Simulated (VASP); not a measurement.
OSZICAR of a VASP run on VN (rock salt):

OSZICAR:
```
       N       E                     dE             d eps       ncg     rms          rms(c)
DAV:   1     0.134258841209E+03    0.13426E+03   -0.92928E+03  4290   0.141E+03
DAV:   2    -0.176652394746E+02   -0.15192E+03   -0.14722E+03  4665   0.399E+02
DAV:   3    -0.245498379461E+02   -0.68846E+01   -0.67909E+01  4571   0.870E+01
DAV:   4    -0.246456565902E+02   -0.95819E-01   -0.95308E-01  4955   0.988E+00
DAV:   5    -0.246471584384E+02   -0.15018E-02   -0.14998E-02  4785   0.993E-01    0.300E+01
RMM:   6    -0.203210817185E+02    0.43261E+01   -0.23112E+01  4467   0.474E+01    0.975E+00
RMM:   7    -0.194437536923E+02    0.87733E+00   -0.32074E+00  4290   0.220E+01    0.941E+00
RMM:   8    -0.193250725573E+02    0.11868E+00   -0.68551E-01  4437   0.792E+00    0.154E+00
RMM:   9    -0.192970929042E+02    0.27980E-01   -0.92947E-02  4366   0.320E+00    0.188E-01
RMM:  10    -0.192984138408E+02   -0.13209E-02   -0.17320E-02  4511   0.101E+00    0.158E-01
RMM:  11    -0.192984748329E+02   -0.60992E-04   -0.19281E-03  4500   0.422E-01    0.499E-02
RMM:  12    -0.192984731018E+02    0.17311E-05   -0.41340E-04  4472   0.161E-01    0.296E-02
RMM:  13    -0.192984722556E+02    0.84619E-06   -0.72288E-05  3882   0.966E-02
   1 F= -.19298472E+02 E0= -.19298135E+02  d E =-.192985E+02
```

Task: Which electronic solver shows in the log?

Result: It is blocked Davidson (ALGO = Normal, or the opening steps of other solvers) and then RMM-DIIS (ALGO = Fast or VeryFast). The INCAR had ALGO = Fast.

Task: How was spin treated?

Result: Without spin polarisation: there is no mag entry.

Task: Can the final energy be trusted as converged?

Result: The run converged. It stopped with EDIFF = 1E-5, NELM = 100, NSW = 20 and EDIFFG = -0.03 after 1 ionic step (PBE GGA, plane waves, VASP's PBE PAW potentials (set 64)).

The compound is VN in the rock salt structure, which distorts at low temperature. It was relaxed first. The run is not spin-polarised, so no magnetic state was tried. VASP warned that the highest band is occupied, so more bands are needed.
